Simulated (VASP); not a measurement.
Computed with RPBE GGA, VASP's PBE PAW potentials (set 64) (plane waves; VASP).

VASP ran on this input.

### POSCAR
```
Sn
3.3645590
  0.0000000000   1.0000000695   1.0000000695
  1.0000000695   0.0000000000   1.0000000695
  1.0000000695   1.0000000695   0.0000000000
Sn
2
Direct
  0.0000000000   0.0000000000   0.0000000000
  0.2500000000   0.2500000000   0.2500000000
```

**INCAR**
```
SYSTEM=Sn
PREC=Accurate; ENCUT=520; LREAL=.FALSE.
LASPH=.TRUE.
EDIFF=1E-7; NELM=100; ALGO=Normal
LMAXMIX=4
ISMEAR=-5
GGA=RP
ISIF=2
LWAVE=.FALSE.; LCHARG=.TRUE.; LORBIT=11
NEDOS=601
```

File KPOINTS:
```
Automatic mesh
0
Gamma
11 11 11
0 0 0
```

POTCAR, in this order: Sn_d (PBE.64 set). Program: vasp_std.

Unless said otherwise, spin-orbit coupling is left out, though it shifts the bands of the heavy elements here.

**Question.** Predict the energy per atom (σ→0), band gap (on the k-mesh).

**Answer.** 
```yaml
energy per atom (σ→0): -3.518 eV/atom
band gap (on the k-mesh): none (metal, semimetal or under 0.01 eV)
```

### OSZICAR
```
...
DAV:   8    -0.703591055468E+01   -0.32258E-02   -0.67492E-03  2212   0.945E-01    0.573E-02
DAV:   9    -0.703682446419E+01   -0.91391E-03   -0.17386E-03  2108   0.246E-01    0.164E-02
DAV:  10    -0.703691268904E+01   -0.88225E-04   -0.21311E-04  2582   0.855E-02    0.871E-03
DAV:  11    -0.703692860347E+01   -0.15914E-04   -0.74492E-05  2040   0.548E-02    0.284E-03
DAV:  12    -0.703692932738E+01   -0.72391E-06   -0.12885E-06  2202   0.140E-02    0.662E-04
DAV:  13    -0.703692917464E+01    0.15274E-06   -0.26962E-07  1662   0.564E-03    0.253E-04
DAV:  14    -0.703692911768E+01    0.56954E-07   -0.19810E-08  1184   0.180E-03
   1 F= -.70369291E+01 E0= -.70369291E+01  d E =0.000000E+00
```

The compound is Sn in the diamond structure, grey tin, stable below 13 °C. It was relaxed first, which changed the volume by +12 %.
